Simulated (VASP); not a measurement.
# Na6ZnSn2 (P1) in VASP: a series of runs

Runs on Na6ZnSn2. Level: PBE. Tasks: single point.

Everything below comes from runs of VASP 6.6.1. Logs are shortened: lines on timing, memory, paths and dates and some standing lists are left out, and cuts for length are marked.

## 1. The cell of the first run

The typed cell holds 9 atoms: a = 5.662 Å, b = 5.764 Å, c = 9.415 Å, α = 84.33°, β = 88.04°, γ = 119.25°.

## 2. Single point, PBE

The input, INCAR:

```
ALGO = Normal
EDIFF = 1E-6
ENCUT = 400
GGA = PE
GGA_COMPAT = F
ISIF = 2
ISMEAR = -1
LASPH = T
LCHARG = T
LELF = T
LREAL = F
LVHAR = T
LWAVE = F
NBANDS = 51
NELM = 120
PREC = Accurate
SIGMA = 0.05
```

The input, KPOINTS:

```
k-points
0
Gamma
  3 3 2
```

The input, POSCAR:

```
Na6ZnSn2
1.0
    0.0085940000      5.6616150000     -0.0955220000
    5.0247490000     -2.8228960000      0.0635150000
    1.2765150000      0.1630300000     -9.3261860000
Sn Zn Na
2 1 6
Direct
    0.1392180209      0.2690883172      0.7655431449
    0.8504699239      0.6987045207      0.2424211387
    0.0170012565      0.9840162413      0.9996132178
    0.5337069139      0.9896035947      0.7145185524
    0.5474142051      0.0517939233      0.2887651599
    0.2636175219      0.5625212016      0.0641963672
    0.7197280708      0.4121401777      0.9366718848
    0.1620403919      0.3424871057      0.4140904595
    0.8305267321      0.6814260254      0.5656578369
```

Potentials or basis: VASP PAW PBE potentials, release 64 (Sn_d, Zn, Na_pv).

On the command line:

```sh
cat potpaw_PBE.64/Sn_d/POTCAR potpaw_PBE.64/Zn/POTCAR potpaw_PBE.64/Na_pv/POTCAR > POTCAR
mpirun -np 1 vasp_std > vasp.out
```

OUTCAR:

```text
EDIFF = 1E-6
   ENCUT = 400
   GGA = PE
   ISIF = 2
   ISMEAR = -1
   LASPH = T
   LREAL = F
   NELM = 120
   PREC = Accurate

 ion  position               nearest neighbor table
   1  0.139  0.269  0.766-   3 2.47   4 3.07
   2  0.850  0.699  0.242-   3 2.53   9 3.03   5 3.23   6 3.27
   3  0.017  0.984  1.000-   1 2.47   2 2.53
   4  0.534  0.990  0.715-   1 3.07
   5  0.547  0.052  0.289-   2 3.23
   6  0.264  0.563  0.064-   2 3.27
   7  0.720  0.412  0.937-
   8  0.162  0.342  0.414-
   9  0.831  0.681  0.566-   2 3.03

  LATTYP: Found a triclinic cell.
 ALAT       =    13.9091204595
 B/A-ratio  =     0.4154644316
 C/A-ratio  =     1.4002035395
 COS(alpha) =     0.0155065134
 COS(beta)  =     0.6605417397
 COS(gamma) =     0.7415200227

  Lattice vectors:

 A1 = (   8.7901710000,   5.5144080000,   9.2621720000)
 A2 = (   5.0333430000,   2.8387190000,  -0.0320070000)
 A3 = (  -2.5444360000,   5.3355550000,  18.5568500000)

Analysis of symmetry for initial positions (statically):
=====================================================================
 Subroutine PRICEL returns:
 Original cell was already a primitive cell.

 Routine SETGRP: Setting up the symmetry group for a
 triclinic supercell.

 Subroutine GETGRP returns: Found  1 space group operations
 (whereof  1 operations were pure point group operations)
 out of a pool of  2 trial point group operations.

The static configuration has the point symmetry C_1 .

Analysis of symmetry for dynamics (positions and initial velocities):
=====================================================================
 Subroutine PRICEL returns:
 Original cell was already a primitive cell.

 Routine SETGRP: Setting up the symmetry group for a
 triclinic supercell.

 Subroutine GETGRP returns: Found  1 space group operations
 (whereof  1 operations were pure point group operations)
 out of a pool of  2 trial point group operations.

The dynamic configuration has the point symmetry C_1 .

 Subroutine INISYM returns: Found  1 space group operations
 (whereof  1 operations are pure point group operations),
 and found     1 'primitive' translations

----------------------------------------------------------------------------------------

                                     Primitive cell

  volume of cell :     265.5759

  direct lattice vectors                    reciprocal lattice vectors
     0.008594000  5.661615000 -0.095522000     0.099092198  0.176758599  0.016653070
     5.024749000 -2.822896000  0.063515000     0.198759392  0.000157341  0.027207799
     1.276515000  0.163030000 -9.326186000     0.000338693 -0.001809351 -0.107210239

  length of vectors
     5.662427281  5.763755589  9.414553342     0.203322873  0.200613023  0.107226041

  position of ions in fractional coordinates (direct lattice)
     0.139218021  0.269088317  0.765543145
     0.850469924  0.698704521  0.242421139
     0.017001257  0.984016241  0.999613218
     0.533706914  0.989603595  0.714518552
     0.547414205  0.051793923  0.288765160
     0.263617522  0.562521202  0.064196367
     0.719728071  0.412140178  0.936671885
     0.162040392  0.342487106  0.414090460
     0.830526732  0.681426025  0.565657837

  ion indices of the primitive-cell ions
   primitive index   ion index
                 1           1
                 2           2
                 3           3
                 4           4
                 5           5
                 6           6
                 7           7
                 8           8
                 9           9

----------------------------------------------------------------------------------------

 KPOINTS: k-points

Automatic generation of k-mesh.
 Grid dimensions read from file:
 generate k-points for:    3    3    2

 Generating k-lattice:

  Cartesian coordinates                     Fractional coordinates (reciprocal lattice)
     0.033030733  0.058919533  0.005551023     0.333333333  0.000000000  0.000000000
     0.066253131  0.000052447  0.009069266     0.000000000  0.333333333  0.000000000
     0.000169347 -0.000904675 -0.053605120     0.000000000 -0.000000000  0.500000000

  Length of vectors
     0.067774291  0.066871008  0.053613020

  Shift w.r.t. Gamma in fractional coordinates (k-lattice)
     0.000000000  0.000000000  0.000000000

 Subroutine IBZKPT returns following result:
 ===========================================

 Found     10 irreducible k-points:

 Following reciprocal coordinates:
            Coordinates               Weight
  0.000000  0.000000  0.000000      1.000000
  0.333333  0.000000 -0.000000      2.000000
  0.000000  0.333333  0.000000      2.000000
  0.333333  0.333333  0.000000      2.000000
 -0.333333  0.333333  0.000000      2.000000
 -0.000000  0.000000  0.500000      1.000000
  0.333333  0.000000  0.500000      2.000000
 -0.000000  0.333333  0.500000      2.000000
  0.333333  0.333333  0.500000      2.000000
 -0.333333  0.333333  0.500000      2.000000
   k-points           NKPTS =     10   k-points in BZ     NKDIM =     10   number of bands    NBANDS=     51
   number of dos      NEDOS =    301   number of ions     NIONS =      9
   total plane-waves  NPLWV = 102400
   dimension x,y,z NGX =    40 NGY =   40 NGZ =   64
   dimension x,y,z NGXF=    80 NGYF=   80 NGZF=  128
   ions per type =               2   1   6
   NGX,Y,Z   is equivalent  to a cutoff of  11.74, 11.54, 11.30 a.u.
   NGXF,Y,Z  is equivalent  to a cutoff of  23.49, 23.07, 22.60 a.u.
 SYSTEM =  unknown system
   PREC   = accura    normal or accurate (medium, high low for compatibility)
   ISTART =      0    job   : 0-new  1-cont  2-samecut
   ICHARG =      2    charge: 1-file 2-atom 10-const
   ISPIN  =      1    spin polarized calculation?
   LNONCOLLINEAR =      F non collinear calculations
   LSORBIT =      F    spin-orbit coupling
   LASPH  =      T    aspherical Exc in radial PAW
   ENCUT  =  400.0 eV  29.40 Ry    5.42 a.u.   9.23  9.40 15.35*2*pi/ulx,y,z
   NELM   =    120;   NELMIN=  2; NELMDL= -5     # of ELM steps
   EDIFF  = 0.1E-05   stopping-criterion for ELM
   LREAL  =      F    real-space projection
   EDIFFG = 0.1E-04   stopping-criterion for IOM
   NSW    =      0    number of steps for IOM
   IBRION =     -1    ionic relax: 0-MD 1-quasi-New 2-CG
   NFREE  =      0    steps in history (QN), initial steepest desc. (CG)
   ISIF   =      2    stress and relaxation
   ISYM   =      2    0-nonsym 1-usesym 2-fastsym
   POTIM  = 0.5000    time-step for ionic-motion
   TEBEG  =    0.0;   TEEND  =   0.0 temperature during run
   PSTRESS=    0.0 pullay stress
   NELECT =      82.0000    total number of electrons
   NUPDOWN=      -1.0000    fix difference up-down
   EMIN   =  10.00;   EMAX   =-10.00  energy-range for DOS
   EFERMI =   0.00;   METHOD = LEGACY
   ISMEAR =    -1;   SIGMA  =   0.05  broadening in eV -4-tet -1-fermi 0-gaus
   EFERMI_NEDOS =   21; number of points for ismear=-14 and -15
   IALGO  =     38    algorithm
   IMIX   =      4    mixing-type and parameters
     AMIX     =   0.40;   BMIX     =  1.00
     AMIX_MAG =   1.60;   BMIX_MAG =  1.00
  volume/ion in A,a.u.               =      29.51       199.13
  Fermi-wavevector in a.u.,A,eV,Ry     =   1.106496  2.090975 16.658071  1.224334
  Thomas-Fermi vector in A             =   2.242998
   LORBIT       =      0    0 simple, 1 ext, 2 COOP (PROOUT), +10 PAW based schemes
   GGA     = PE    functional components
   LHFCALC =     F    Hartree Fock is set to
   AEXX    =    0.0000 exact exchange contribution
   IVDW    =     0    specifies the selected vdW correction
   LEPSILON=     F    determine dielectric tensor
   LRPA    =     F    only Hartree local field effects (RPA)
 non-spin polarized calculation
  energy-cutoff  :      400.00
  volume of cell :      265.58
 maximum number of plane-waves:      4844
 NGX is ok and might be reduce to    40
   NGX = 19   NGY = 19   NGZ = 31

 number of electron      81.9999976 magnetization

 Free energy of the ion-electron system (eV)
  ---------------------------------------------------
  ext. energy  EPLUGINS =         0.00000000
  ---------------------------------------------------
  free energy    TOTEN  =       -17.69322421 eV

  energy without entropy =      -17.67347440  energy(sigma->0) =      -17.68334931

 E-fermi :   2.0405     XC(G=0):  -7.7641

 val. band max:        1.9697464099   @ k =   0.0000   0.3333   0.0000
 cond. band min:       2.0993859409   @ k =  -0.0000   0.0000   0.5000
 fundamental gap:      0.1296395310
 Fermi energy:         2.0404726637

 k-point     1 :       0.0000    0.0000    0.0000
  band No.  band energies     occupation
      1     -22.8465      2.00000
      2     -22.8397      2.00000
      3     -22.8262      2.00000
      4     -22.8206      2.00000
      5     -22.8024      2.00000
      6     -22.7867      2.00000
[... 43 lines left out ...]
     50       5.6679      0.00000
     51       5.7221      0.00000

 k-point     2 :       0.3333    0.0000   -0.0000
  band No.  band energies     occupation
      1     -22.8469      2.00000
      2     -22.8399      2.00000
      3     -22.8271      2.00000
      4     -22.8203      2.00000
      5     -22.8023      2.00000
      6     -22.7865      2.00000
[... 43 lines left out ...]
     50       6.1150      0.00000
     51       6.5175      0.00000

 k-point     3 :       0.0000    0.3333    0.0000
  band No.  band energies     occupation
      1     -22.8469      2.00000
      2     -22.8392      2.00000
      3     -22.8281      2.00000
      4     -22.8200      2.00000
      5     -22.8020      2.00000
      6     -22.7867      2.00000
[... 43 lines left out ...]
     50       6.3131      0.00000
     51       6.5708      0.00000
[... 271 lines left out ...]
 k-point     9 :       0.3333    0.3333    0.5000
  band No.  band energies     occupation
      1     -22.8471      2.00000
      2     -22.8391      2.00000
      3     -22.8290      2.00000
      4     -22.8196      2.00000
      5     -22.8020      2.00000
      6     -22.7865      2.00000
[... 43 lines left out ...]
     50       6.1622      0.00000
     51       6.6896      0.00000

 k-point    10 :      -0.3333    0.3333    0.5000
  band No.  band energies     occupation
      1     -22.8471      2.00000
      2     -22.8389      2.00000
      3     -22.8288      2.00000
      4     -22.8196      2.00000
      5     -22.8021      2.00000
      6     -22.7867      2.00000
[... 43 lines left out ...]
     50       6.0404      0.00000
     51       6.3753      0.00000

------------------------ aborting loop because EDIFF is reached ----------------------------------------

  FORCE on cell =-STRESS in cart. coord.  units (eV):
  Direction    XX          YY          ZZ          XY          YZ          ZX
  --------------------------------------------------------------------------------------
  -------------------------------------------------------------------------------------
  Total        1.3102039     -0.6181191      1.3139166     -0.1224742      0.0470236      0.5970523
  in kB        7.9042527     -3.7290151      7.9266510     -0.7388676      0.2836859      3.6019221
  external PRESSURE =       4.0339629 kB  Pullay stress =       0.0000000 kB

 VOLUME and BASIS-vectors are now :
 -----------------------------------------------------------------------------
  energy-cutoff  :      400.00
  volume of cell :      265.58
      direct lattice vectors                 reciprocal lattice vectors
     0.008594000  5.661615000 -0.095522000     0.099092198  0.176758599  0.016653070
     5.024749000 -2.822896000  0.063515000     0.198759392  0.000157341  0.027207799
     1.276515000  0.163030000 -9.326186000     0.000338693 -0.001809351 -0.107210239

 POSITION                                       TOTAL-FORCE (eV/Angst)
 -----------------------------------------------------------------------------------
      2.33053      0.15340     -7.13580         0.483925      0.267417      0.906408
      3.82758      2.88218     -2.29773        -0.067308      0.000324     -0.338651
      6.22060     -2.51855     -9.26170        -0.129689     -0.024342     -0.323078
      5.88919      0.34458     -6.65186        -0.357768     -0.339234     -0.066957
      0.63357      3.00012     -2.74208        -0.065950     -0.133223      0.139257
      2.91074     -0.08497     -0.58816         0.148271      0.216838     -0.061760
      3.27276      3.06410     -8.77815        -0.031009     -0.181091      0.091460
      2.25090      0.01811     -3.85561         0.053024      0.110379      0.017868
      4.15320      2.87075     -5.31148        -0.033496      0.082933     -0.364547
 -----------------------------------------------------------------------------------
    total drift:                                0.001847     -0.000459     -0.000688

  FREE ENERGIE OF THE ION-ELECTRON SYSTEM (eV)
  ---------------------------------------------------
  free  energy   TOTEN  =       -17.6932242143 eV

  energy  without entropy=      -17.6734744022  energy(sigma->0) =      -17.68334931
```

It took 84 s on 1 thread of Intel Xeon Platinum 8259CL at 2.50GHz (Skylake/Cascade Lake), shared host; peak memory 0.34 GiB.

Results:

```
Free energy            : -17.6932 eV
Pressure               : 0.4 GPa
Largest force          : 1.062 eV/Å
Band gap on the k mesh : zero (band 41 reaches 2.10 eV, above the bottom of band 42 at 1.97 eV)
```

Forces in eV/Å, atoms in the order of the input:
```
Sn   0.484  0.267  0.906
Sn  -0.067  0.000 -0.339
Zn  -0.130 -0.024 -0.323
Na  -0.358 -0.339 -0.067
Na  -0.066 -0.133  0.139
Na   0.148  0.217 -0.062
Na  -0.031 -0.181  0.091
Na   0.053  0.110  0.018
Na  -0.033  0.083 -0.365
```

Caveat: the k points lie up to 0.43 Å⁻¹ apart; spin-orbit coupling is left out, which moves the levels of the heavy elements; forces of over 1 eV/Å act on the atoms, so gaps and moduli don't describe the material at rest.

## 3. Single point, PBE

The input, INCAR:

```
SYSTEM = Na6ZnSn2
PREC = Accurate
ENCUT = 400
EDIFF = 1E-6
ISMEAR = -1
SIGMA = 0.05
LREAL = .FALSE.
LASPH = .TRUE.
NELM = 120
ALGO = Normal
ISIF = 2
LWAVE = .FALSE.
LCHARG = .FALSE.
GGA = PE
NBANDS = 51
GGA_COMPAT = .FALSE.
```

The input, KPOINTS:

```
regular mesh
0
G
  3 3 2
  0 0 0
```

The input, POSCAR:

```
Na6ZnSn2
1.0
    0.0085940000      5.6616150000     -0.0955220000
    5.0247490000     -2.8228960000      0.0635150000
    1.2765150000      0.1630300000     -9.3261860000
Sn Zn Na
2 1 6
Direct
    0.1385709698      0.2832247385      0.7641875728
    0.8490054520      0.6869167460      0.2390206263
    0.0166127290      0.9849899953      1.0067376694
    0.5422972434      0.9961135537      0.7018632091
    0.5528051641      0.0505308434      0.2894884802
    0.2472329137      0.5396459373      0.0603924723
    0.7149398406      0.4038566532      0.9456861006
    0.1609326442      0.3592646308      0.4173772735
    0.8222330766      0.6895143285      0.5568859719
```

Potentials or basis: VASP PAW PBE potentials, release 64 (Sn_d, Zn, Na_pv).

On the command line:

```sh
cat potpaw_PBE.64/Sn_d/POTCAR potpaw_PBE.64/Zn/POTCAR potpaw_PBE.64/Na_pv/POTCAR > POTCAR
mpirun -np 1 vasp_std > vasp.out
```

Wall time 81 s (1 thread of Intel Xeon Platinum 8259CL at 2.50GHz (Skylake/Cascade Lake), shared host); peak memory 0.34 GiB.

Results (log left out):

```
Free energy            : -17.5515 eV
Pressure               : 0.5 GPa
Largest force          : 0.630 eV/Å
Band gap on the k mesh : zero (band 41 reaches 2.10 eV, above the bottom of band 42 at 1.96 eV)
```

Forces on the atoms (eV/Å):
```
Sn   0.164  0.370  0.415
Sn  -0.136 -0.049 -0.614
Zn   0.122 -0.030  0.540
Na  -0.306 -0.441 -0.179
Na  -0.143 -0.164  0.156
Na   0.394  0.281 -0.144
Na  -0.088 -0.254  0.270
Na   0.027  0.156  0.043
Na  -0.035  0.133 -0.488
```

Stress tensor (GPa, compression positive):
```
 1.11 -0.02 -0.02
-0.02 -0.16  0.10
-0.02  0.10  0.60
```

Levels at points of the mesh, in eV from the Fermi level:
| k point | band 37 | band 38 | band 39 | band 40 | band 41 | band 42 | band 43 | band 44 | band 45 | band 46 |
| --- | --- | --- | --- | --- | --- | --- | --- | --- | --- | --- |
| (0.00, 0.00, 0.00) | -0.82 | -0.76 | -0.40 | -0.20 | -0.12 | -0.07 | 0.76 | 1.97 | 2.28 | 2.37 |
| (0.00, 0.00, 0.50) | -2.26 | -0.51 | -0.43 | -0.21 | 0.08 | 0.84 | 1.00 | 1.38 | 2.05 | 2.54 |

Caveat: the k points lie up to 0.43 Å⁻¹ apart; spin-orbit coupling is left out, which moves the levels of the heavy elements.

(Part 1 of 2 ends here.)
